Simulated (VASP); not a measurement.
Level of theory: PBE GGA with spin-orbit coupling, VASP's PBE PAW potentials (set 64) (plane waves; VASP).

VASP ran on this input.

**POSCAR**
```
PbF2
1.0
  0.0000000000   2.9192010000   2.9192010000
  2.9192010000   0.0000000000   2.9192010000
  2.9192010000   2.9192010000   0.0000000000
Pb F
1 2
Cart
  0.0000000000   0.0000000000   0.0000000000
  4.3788015000   4.3788015000   4.3788015000
  1.4596005000   1.4596005000   1.4596005000
```

### INCAR
```
ALGO = Normal
EDIFF = 1E-6
ENCUT = 400
GGA = PE
GGA_COMPAT = .FALSE.
ISIF = 2
ISMEAR = 0
LASPH = .TRUE.
LCHARG = .FALSE.
LMAXMIX = 4
LNONCOLLINEAR = .TRUE.
LORBIT = 11
LREAL = .FALSE.
LSORBIT = .TRUE.
LWAVE = .FALSE.
MAGMOM = 9*0.0
NELM = 100
PREC = Accurate
SIGMA = 0.01
SYSTEM = PbF2
```

KPOINTS:
```
Automatic mesh
0
Gamma
10 10 10
0 0 0
```

POTCAR, in this order: Pb_d F (PBE.64 set). Program: vasp_ncl.

Output

### OSZICAR
```
       N       E                     dE             d eps       ncg     rms          rms(c)
DAV:   1     0.346924993499E+03    0.34692E+03   -0.12298E+04  3384   0.153E+03
DAV:   2     0.293086324571E+02   -0.31762E+03   -0.30316E+03  3764   0.465E+02
DAV:   3    -0.143367641859E+02   -0.43645E+02   -0.42820E+02  3932   0.203E+02
DAV:   4    -0.162455499823E+02   -0.19088E+01   -0.19019E+01  4060   0.462E+01
DAV:   5    -0.163072033180E+02   -0.61653E-01   -0.61646E-01  4192   0.810E+00    0.748E+00
DAV:   6    -0.145767811930E+02    0.17304E+01   -0.58499E+00  4792   0.259E+01    0.253E+00
DAV:   7    -0.145807402798E+02   -0.39591E-02   -0.42485E-01  3516   0.455E+00    0.155E+00
DAV:   8    -0.145788211903E+02    0.19191E-02   -0.91913E-02  3420   0.403E+00    0.498E-01
DAV:   9    -0.145759721584E+02    0.28490E-02   -0.12440E-02  4892   0.124E+00    0.120E-01
DAV:  10    -0.145767059532E+02   -0.73379E-03   -0.11305E-03  3504   0.253E-01    0.851E-02
DAV:  11    -0.145771004653E+02   -0.39451E-03   -0.24268E-04  3712   0.156E-01    0.178E-02
DAV:  12    -0.145771103834E+02   -0.99181E-05   -0.26168E-05  3680   0.556E-02    0.588E-03
DAV:  13    -0.145771137311E+02   -0.33476E-05   -0.39229E-06  3032   0.172E-02    0.131E-03
DAV:  14    -0.145771137986E+02   -0.67543E-07   -0.14416E-07  2648   0.516E-03
   1 F= -.14577114E+02 E0= -.14577114E+02  d E =-.337267E-37  mag=    -0.0000    -0.0000     0.0000
```

File OUTCAR:
```
------------------------ aborting loop because EDIFF is reached ----------------------------------------
  FORCE on cell =-STRESS in cart. coord.  units (eV):
  Direction    XX          YY          ZZ          XY          YZ          ZX
  --------------------------------------------------------------------------------------
  Total       -0.2770556     -0.2770556     -0.2770556      0.0000000      0.0000000      0.0000000
  in kB       -8.9218619     -8.9218619     -8.9218619      0.0000000      0.0000000      0.0000000
  external PRESSURE =      -8.9218619 kB  Pullay stress =       0.0000000 kB
  volume of cell :       49.75
      direct lattice vectors                 reciprocal lattice vectors
     0.000000000  2.919201000  2.919201000    -0.171279744  0.171279744  0.171279744
     2.919201000  0.000000000  2.919201000     0.171279744 -0.171279744  0.171279744
     2.919201000  2.919201000  0.000000000     0.171279744  0.171279744 -0.171279744
 POSITION                                       TOTAL-FORCE (eV/Angst)
 -----------------------------------------------------------------------------------
      0.00000      0.00000      0.00000        -0.000000      0.000000      0.000000
      4.37880      4.37880      4.37880        -0.000000     -0.000000      0.000000
      1.45960      1.45960      1.45960         0.000000      0.000000     -0.000000
 -----------------------------------------------------------------------------------
    total drift:                                0.000000      0.000000      0.000000
  FREE ENERGIE OF THE ION-ELECTRON SYSTEM (eV)
  ---------------------------------------------------
  free  energy   TOTEN  =       -14.5771137986 eV

  energy  without entropy=      -14.5771137986  energy(sigma->0) =      -14.57711380

 total charge

# of ion       s       p       d       tot
------------------------------------------
    1        1.559   0.310   9.875  11.744
    2        1.779   4.351   0.000   6.130
    3        1.779   4.351   0.000   6.130
--------------------------------------------------
tot          5.116   9.012   9.875  24.003

 magnetization (x)

# of ion       s       p       d       tot
------------------------------------------
    1        0.000  -0.000   0.000   0.000
    2        0.000   0.000   0.000   0.000
    3        0.000   0.000   0.000   0.000
--------------------------------------------------
tot          0.000   0.000   0.000   0.000

 magnetization (y)

# of ion       s       p       d       tot
------------------------------------------
    1        0.000   0.000  -0.000   0.000
    2        0.000   0.000   0.000   0.000
    3        0.000   0.000   0.000   0.000
--------------------------------------------------
tot          0.000   0.000  -0.000   0.000

 magnetization (z)

# of ion       s       p       d       tot
------------------------------------------
    1        0.000   0.000   0.000   0.000
    2        0.000   0.000   0.000   0.000
    3        0.000   0.000   0.000   0.000
--------------------------------------------------
tot          0.000   0.000   0.000   0.000

 Ion:    1  E_soc:     -0.5607462

 Ion:    2  E_soc:     -0.0009145

 Ion:    3  E_soc:     -0.0009145
```
(Selected blocks of OUTCAR.)

At this cut-off the stress carries a Pulay error, which pulls relaxed volumes low.

The structure comes from a computed database's PbF2 entry; how it stands against other phases isn't given here. The cell was rescaled from that entry's and not relaxed at this level, so the stress isn't that of an equilibrium cell. The run is one of a series of settings (GGA_COMPAT = .FALSE., LNONCOLLINEAR = .TRUE., LSORBIT = .TRUE., MAGMOM = 0.0 0.0 0.0 0.0 0.0 0.0 0.0 0.0 0.0, program vasp_ncl against the base run), some of them coarse on purpose.
